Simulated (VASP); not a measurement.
Level of theory: PBE GGA, VASP's PBE PAW potentials (set 64) (plane waves; VASP).

Gaps are without spin-orbit coupling.

Problem. Order these relaxed crystals by band gap, smallest first: CsCl, Pm-3m (221); MgSe, Fm-3m (225); KMgF3, Pm-3m (221); LiH, Fm-3m (225).

Solution. MgSe, Fm-3m (225) (1.75 eV), LiH, Fm-3m (225) (2.97 eV), CsCl, Pm-3m (221) (4.99 eV), KMgF3, Pm-3m (221) (6.98 eV)
